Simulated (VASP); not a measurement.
# LuSe (I4/mmm) in VASP: a series of runs

Runs on LuSe. Level: PBEsol. Tasks: single point.

Program: VASP 6.6.1. These are calculated values, not measurements. Logs are shortened: lines on timing, memory, paths and dates and some standing lists are left out, and cuts for length are marked.

### 1 The cell of the first run

The structure is tetragonal, space group I4/mmm (No. 139). Conventional cell: a = 3.873 Å, b = 3.873 Å, c = 5.817 Å, α = 90.00°, β = 90.00°, γ = 90.00°. Within 3.6 Å of Lu (site symmetry 4/mmm) lie 6 Se at 2.74 to 2.91 Å. Se (site symmetry 4/mmm) has 6 Lu at 2.74 to 2.91 Å within 3.6 Å.

### 2 Single point, PBEsol (21.81 Å³/atom)

Contents of INCAR:

```
SYSTEM = LuSe
PREC = Accurate
ENCUT = 520
EDIFF = 1E-6
ISMEAR = 0
SIGMA = 0.15
LREAL = .False.
LASPH = .True.
NELM = 60
ALGO = Normal
ISIF = 2
LWAVE = .False.
LCHARG = .True.
GGA = PS
LELF = .True.
LVHAR = .True.
NBANDS = 22
```

Contents of KPOINTS:

```
Automatic mesh
0
Gamma
  16 16 16
  0 0 0
```

Contents of POSCAR:

```
LuSe
1.0
    0.0000000000      2.7386943564      2.9084934065
    2.7386943564      0.0000000000      2.9084934065
    2.7386943564      2.7386943564      0.0000000000
Lu Se
1 1
Direct
    0.5000000000      0.5000000000      0.5000000000
    0.0000000000      0.0000000000      0.0000000000
```

Potentials or basis: VASP PAW PBE potentials, release 64 (Lu, Se).

Launch:

```
$ cat potpaw_PBE.64/Lu/POTCAR potpaw_PBE.64/Se/POTCAR > POTCAR
$ mpirun -np 1 vasp_std > vasp.out
```

OUTCAR:

```text
SYSTEM = LuSe
   PREC = Accurate
   ENCUT = 520
   EDIFF = 1E-6
   ISMEAR = 0
   LREAL = .False.
   LASPH = .True.
   NELM = 60
   ISIF = 2
   GGA = PS

 ion  position               nearest neighbor table
   1  0.500  0.500  0.500-   2 2.74   2 2.74   2 2.74   2 2.74   2 2.91   2 2.91
   2  0.000  0.000  0.000-   1 2.74   1 2.74   1 2.74   1 2.74   1 2.91   1 2.91

  LATTYP: Found a body centered tetragonal cell.
 ALAT       =     3.8730987020
 C/A-ratio  =     1.5018948032

  Lattice vectors:

 A1 = (  -2.7386943564,   0.0000000000,   2.9084934065)
 A2 = (   2.7386943564,   0.0000000000,   2.9084934065)
 A3 = (   0.0000000000,   2.7386943564,  -2.9084934065)

Analysis of symmetry for initial positions (statically):
=====================================================================
 Subroutine PRICEL returns:
 Original cell was already a primitive cell.

 Routine SETGRP: Setting up the symmetry group for a
 body centered tetragonal supercell.

 Subroutine GETGRP returns: Found 16 space group operations
 (whereof 16 operations were pure point group operations)
 out of a pool of 16 trial point group operations.

The static configuration has the point symmetry D_4h.

Analysis of symmetry for dynamics (positions and initial velocities):
=====================================================================
 Subroutine PRICEL returns:
 Original cell was already a primitive cell.

 Routine SETGRP: Setting up the symmetry group for a
 body centered tetragonal supercell.

 Subroutine GETGRP returns: Found 16 space group operations
 (whereof 16 operations were pure point group operations)
 out of a pool of 16 trial point group operations.

The dynamic configuration has the point symmetry D_4h.

 Subroutine INISYM returns: Found 16 space group operations
 (whereof 16 operations are pure point group operations),
 and found     1 'primitive' translations

----------------------------------------------------------------------------------------

                                     Primitive cell

  volume of cell :      43.6300

  direct lattice vectors                    reciprocal lattice vectors
     0.000000000  2.738694356  2.908493406    -0.182568748  0.182568748  0.171910309
     2.738694356  0.000000000  2.908493406     0.182568748 -0.182568748  0.171910309
     2.738694356  2.738694356  0.000000000     0.182568748  0.182568748 -0.171910309

  length of vectors
     3.994969421  3.994969421  3.873098702     0.310186798  0.310186798  0.310186798

  position of ions in fractional coordinates (direct lattice)
     0.500000000  0.500000000  0.500000000
     0.000000000  0.000000000  0.000000000

  ion indices of the primitive-cell ions
   primitive index   ion index
                 1           1
                 2           2

----------------------------------------------------------------------------------------

 KPOINTS: Automatic mesh

Automatic generation of k-mesh.
 Grid dimensions read from file:
 generate k-points for:   16   16   16

 Generating k-lattice:

  Cartesian coordinates                     Fractional coordinates (reciprocal lattice)
    -0.011410547  0.011410547  0.010744394     0.062500000  0.000000000  0.000000000
     0.011410547 -0.011410547  0.010744394     0.000000000  0.062500000  0.000000000
     0.011410547  0.011410547 -0.010744394     0.000000000  0.000000000  0.062500000

  Length of vectors
     0.019386675  0.019386675  0.019386675

  Shift w.r.t. Gamma in fractional coordinates (k-lattice)
     0.000000000  0.000000000  0.000000000

 Subroutine IBZKPT returns following result:
 ===========================================

 Found    349 irreducible k-points:

 Following reciprocal coordinates:
            Coordinates               Weight
  0.000000  0.000000  0.000000      1.000000
  0.062500  0.000000  0.000000      8.000000
  0.125000  0.000000  0.000000      8.000000
  0.187500  0.000000  0.000000      8.000000
  0.250000  0.000000  0.000000      8.000000
  0.312500  0.000000  0.000000      8.000000
[... 16 lines left out ...]
 -0.125000  0.062500  0.000000      8.000000
 -0.062500  0.062500  0.000000      4.000000
 [... further k-points ...]
   k-points           NKPTS =    349   k-points in BZ     NKDIM =    349   number of bands    NBANDS=     22
   number of dos      NEDOS =    301   number of ions     NIONS =      2
   total plane-waves  NPLWV =  27000
   dimension x,y,z NGX =    30 NGY =   30 NGZ =   30
   dimension x,y,z NGXF=    60 NGYF=   60 NGZF=   60
   ions per type =               1   1
   NGX,Y,Z   is equivalent  to a cutoff of  12.48, 12.48, 12.88 a.u.
   NGXF,Y,Z  is equivalent  to a cutoff of  24.97, 24.97, 25.75 a.u.
 SYSTEM =  LuSe
   PREC   = accura    normal or accurate (medium, high low for compatibility)
   ISTART =      0    job   : 0-new  1-cont  2-samecut
   ICHARG =      2    charge: 1-file 2-atom 10-const
   ISPIN  =      1    spin polarized calculation?
   LNONCOLLINEAR =      F non collinear calculations
   LSORBIT =      F    spin-orbit coupling
   LASPH  =      T    aspherical Exc in radial PAW
   ENCUT  =  520.0 eV  38.22 Ry    6.18 a.u.   7.43  7.43  7.20*2*pi/ulx,y,z
   NELM   =     60;   NELMIN=  2; NELMDL= -5     # of ELM steps
   EDIFF  = 0.1E-05   stopping-criterion for ELM
   LREAL  =      F    real-space projection
   EDIFFG = 0.1E-04   stopping-criterion for IOM
   NSW    =      0    number of steps for IOM
   IBRION =     -1    ionic relax: 0-MD 1-quasi-New 2-CG
   NFREE  =      0    steps in history (QN), initial steepest desc. (CG)
   ISIF   =      2    stress and relaxation
   ISYM   =      2    0-nonsym 1-usesym 2-fastsym
   POTIM  = 0.5000    time-step for ionic-motion
   TEBEG  =    0.0;   TEEND  =   0.0 temperature during run
   PSTRESS=    0.0 pullay stress
   NELECT =      31.0000    total number of electrons
   NUPDOWN=      -1.0000    fix difference up-down
   EMIN   =  10.00;   EMAX   =-10.00  energy-range for DOS
   EFERMI =   0.00;   METHOD = LEGACY
   ISMEAR =     0;   SIGMA  =   0.15  broadening in eV -4-tet -1-fermi 0-gaus
   EFERMI_NEDOS =   21; number of points for ismear=-14 and -15
   IALGO  =     38    algorithm
   IMIX   =      4    mixing-type and parameters
     AMIX     =   0.40;   BMIX     =  1.00
     AMIX_MAG =   1.60;   BMIX_MAG =  1.00
  volume/ion in A,a.u.               =      21.81       147.21
  Fermi-wavevector in a.u.,A,eV,Ry     =   1.460832  2.760573 29.035249  2.134031
  Thomas-Fermi vector in A             =   2.577235
   LORBIT       =      0    0 simple, 1 ext, 2 COOP (PROOUT), +10 PAW based schemes
   GGA     = PS    functional components
   LHFCALC =     F    Hartree Fock is set to
   AEXX    =    0.0000 exact exchange contribution
   IVDW    =     0    specifies the selected vdW correction
   LEPSILON=     F    determine dielectric tensor
   LRPA    =     F    only Hartree local field effects (RPA)
 non-spin polarized calculation
 Gauss-broadening in eV      SIGMA  =   0.15
  energy-cutoff  :      520.00
  volume of cell :       43.63
 maximum number of plane-waves:      1196
 NGX is ok and might be reduce to    30
   NGX = 15   NGY = 15   NGZ = 15

 number of electron      30.9999993 magnetization

 Free energy of the ion-electron system (eV)
  ---------------------------------------------------
  ext. energy  EPLUGINS =         0.00000000
  ---------------------------------------------------
  free energy    TOTEN  =       -11.97326488 eV

  energy without entropy =      -11.96192413  energy(sigma->0) =      -11.96759450

 E-fermi :   5.6961     XC(G=0): -11.2086

 val. band max:        5.6960376620   @ k =   0.4375   0.1875   0.0625
 cond. band min:       5.7015754211   @ k =  -0.2500   0.4375   0.3125
 fundamental gap:      0.0055377592
 Fermi energy:         5.6961101673

 k-point     1 :       0.0000    0.0000    0.0000
  band No.  band energies     occupation
      1     -51.6456      2.00000
      2     -22.3225      2.00000
      3     -22.3111      2.00000
      4     -22.3110      2.00000
      5     -10.1521      2.00000
      6      -0.5335      2.00000
[... 14 lines left out ...]
     21       6.6950      0.00000
     22      12.2118      0.00000

 k-point     2 :       0.0625    0.0000    0.0000
  band No.  band energies     occupation
      1     -51.6454      2.00000
      2     -22.3259      2.00000
      3     -22.3162      2.00000
      4     -22.3112      2.00000
      5     -10.1103      2.00000
      6      -0.5402      2.00000
[... 14 lines left out ...]
     21       6.9470      0.00000
     22      12.3972      0.00000

 k-point     3 :       0.1250    0.0000    0.0000
  band No.  band energies     occupation
      1     -51.6449      2.00000
      2     -22.3441      2.00000
      3     -22.3222      2.00000
      4     -22.3117      2.00000
      5      -9.9889      2.00000
      6      -0.5662      2.00000
[... 14 lines left out ...]
     21       7.6373      0.00000
     22      12.9044      0.00000

 k-point     4 :       0.1875    0.0000    0.0000
  band No.  band energies     occupation
      1     -51.6441      2.00000
      2     -22.3754      2.00000
      3     -22.3266      2.00000
      4     -22.3124      2.00000
      5      -9.8000      2.00000
      6      -0.6283      2.00000
[... 14 lines left out ...]
     21       8.5648      0.00000
     22      13.4478      0.00000

 k-point     5 :       0.2500    0.0000    0.0000
  band No.  band energies     occupation
      1     -51.6432      2.00000
      2     -22.4124      2.00000
      3     -22.3313      2.00000
      4     -22.3132      2.00000
      5      -9.5641      2.00000
      6      -0.7915      2.00000
[... 417 lines left out ...]
 k-point    22 :      -0.1875    0.0625    0.0000
  band No.  band energies     occupation
      1     -51.6436      2.00000
      2     -22.3937      2.00000
      3     -22.3346      2.00000
      4     -22.3095      2.00000
      5      -9.6696      2.00000
      6      -0.6908      2.00000
[... 14 lines left out ...]
     21       9.4300      0.00000
     22      13.5664      0.00000

 k-point    23 :      -0.1250    0.0625    0.0000
  band No.  band energies     occupation
      1     -51.6444      2.00000
      2     -22.3593      2.00000
      3     -22.3301      2.00000
      4     -22.3094      2.00000
      5      -9.8789      2.00000
      6      -0.5952      2.00000
[... 14 lines left out ...]
     21       8.4896      0.00000
     22      13.2794      0.00000

 k-point    24 :      -0.0625    0.0625    0.0000
  band No.  band energies     occupation
      1     -51.6451      2.00000
      2     -22.3327      2.00000
      3     -22.3264      2.00000
      4     -22.3100      2.00000
      5     -10.0311      2.00000
      6      -0.5560      2.00000
[... 14 lines left out ...]
     21       7.5874      0.00000
     22      12.7186      0.00000

 [... further k-points ...]

------------------------ aborting loop because EDIFF is reached ----------------------------------------

  FORCE on cell =-STRESS in cart. coord.  units (eV):
  Direction    XX          YY          ZZ          XY          YZ          ZX
  --------------------------------------------------------------------------------------
  -------------------------------------------------------------------------------------
  Total        0.8473996      0.8473996     -2.0198975      0.0000000      0.0000000     -0.0000000
  in kB       31.1181389     31.1181389    -74.1745139      0.0000000      0.0000000     -0.0000000
  external PRESSURE =      -3.9794121 kB  Pullay stress =       0.0000000 kB

 VOLUME and BASIS-vectors are now :
 -----------------------------------------------------------------------------
  energy-cutoff  :      520.00
  volume of cell :       43.63
      direct lattice vectors                 reciprocal lattice vectors
     0.000000000  2.738694356  2.908493406    -0.182568748  0.182568748  0.171910309
     2.738694356  0.000000000  2.908493406     0.182568748 -0.182568748  0.171910309
     2.738694356  2.738694356  0.000000000     0.182568748  0.182568748 -0.171910309

 POSITION                                       TOTAL-FORCE (eV/Angst)
 -----------------------------------------------------------------------------------
      2.73869      2.73869      2.90849         0.000000      0.000000      0.000000
      0.00000      0.00000      0.00000        -0.000000     -0.000000     -0.000000
 -----------------------------------------------------------------------------------
    total drift:                                0.000000     -0.000000      0.000000

  FREE ENERGIE OF THE ION-ELECTRON SYSTEM (eV)
  ---------------------------------------------------
  free  energy   TOTEN  =       -11.9732648762 eV

  energy  without entropy=      -11.9619241265  energy(sigma->0) =      -11.96759450
```

It took 2.4 min on 1 thread of Intel Xeon 6975P-C (Granite Rapids), shared host; peak memory 0.47 GiB.

Results:

- Free energy: -11.9733 eV
- Pressure: -0.4 GPa
- Band gap on the k mesh: zero (an odd number of electrons rules out a gap without spin polarisation)

Levels at points of the mesh, in eV from the Fermi level:
| k point | band 12 | band 13 | band 14 | band 15 | band 16 | band 17 | band 18 | band 19 | band 20 | band 21 |
| --- | --- | --- | --- | --- | --- | --- | --- | --- | --- | --- |
| (0.00, 0.00, 0.00) | -6.05 | -3.02 | -2.88 | -2.88 | -0.60 | -0.25 | -0.04 | -0.04 | 0.83 | 1.00 |
| (0.50, 0.00, 0.00) | -6.05 | -6.05 | -5.18 | -5.17 | 1.53 | 2.58 | 2.59 | 2.83 | 5.20 | 5.91 |
| (0.50, 0.50, 0.00) | -6.08 | -6.06 | -3.84 | -3.84 | -2.40 | 1.23 | 1.82 | 3.74 | 3.74 | 4.01 |
| (0.50, 0.00, 0.50) | -6.05 | -5.94 | -4.17 | -4.10 | -2.39 | 0.96 | 2.08 | 3.42 | 3.95 | 4.26 |

Caveat: the stress differs along the axes, from -7 to 3 GPa; the PAW data sets were made with another functional, which shifts forces and pressure a little; spin-orbit coupling is left out, which moves the levels of the heavy elements; an odd number of electrons without spin polarisation forces a metal; a magnetic or distorted state may lie lower.

(Continued in part 2 of 2.)
